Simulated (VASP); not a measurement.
Method: PBEsol GGA, VASP's PBE PAW potentials (set 64) (plane waves; VASP).

VASP ran on this input.

### KPOINTS
```
Regular mesh
0
gamma
 6 6 4
```

**INCAR**
```
LASPH = T   ! aspherical one-centre terms
EDIFF = 1E-7
EDIFFG = -0.01
LCHARG = F
GGA = PS   ! PBEsol
LMAXMIX = 4
SYSTEM = CdI2
LWAVE = F
SIGMA = 0.05
ISMEAR = 0   ! Gaussian
ISIF = 3
ENCUT = 480   ! plane-wave cut-off (eV)
PSTRESS = 10   ! kbar
IBRION = 2   ! conjugate gradients
PREC = Accurate
NSW = 40   ! most ionic steps
ALGO = Normal   ! blocked Davidson
LREAL = F
NELM = 100   ! most electronic steps
```

POSCAR:
```
CdI2
1
    2.0915838015    -3.6227297903     0.0000000000
    2.0915838015     3.6227297903    -0.0000000000
    0.0000000000     0.0000000000     6.6608010468
Cd I
1 2
Direct
  0.0000000000   0.0000000000   0.0000000000
  0.3333330000   0.6666670000   0.2568875140
  0.6666670000   0.3333330000   0.7431124860
```

POTCAR, in this order: Cd I (PBE.64 set). Program: vasp_std.

Without a dispersion term in the relaxation, distances and binding between the weakly bound layers, chains or molecules are unreliable, and so is what depends on them. Unless said otherwise, spin-orbit coupling is left out, though it shifts the bands of the heavy elements here.

Task: Estimate the energy per atom (σ→0), band gap (on the k-mesh).

Result: 
The energy per atom (σ→0) is -2.119 eV/atom and the band gap (on the k-mesh) comes out as 2.29 eV.

OSZICAR:
```
...
DAV:   7    -0.635861413331E+01    0.21727E-01   -0.23932E-01   930   0.332E+00    0.218E+00
DAV:   8    -0.635673719405E+01    0.18769E-02   -0.33888E-02   864   0.227E+00    0.421E-01
DAV:   9    -0.635649097870E+01    0.24622E-03   -0.30301E-03   973   0.670E-01    0.148E-01
DAV:  10    -0.635648410827E+01    0.68704E-05   -0.29868E-04   933   0.183E-01    0.391E-02
DAV:  11    -0.635648747390E+01   -0.33656E-05   -0.16562E-05  1009   0.366E-02    0.171E-02
DAV:  12    -0.635648786290E+01   -0.38900E-06   -0.16383E-06  1007   0.105E-02    0.891E-03
DAV:  13    -0.635648778342E+01    0.79483E-07   -0.70909E-07   957   0.809E-03
   1 F= -.57264638E+01 E0= -.57264638E+01  d E =-.572646E+01
```

The compound is CdI2 in the 1T layered structure. It was relaxed first under an external pressure of 1 GPa. F and E0 in the last line of OSZICAR are enthalpies, with the pressure–volume term included; the energy per atom leaves that term out.
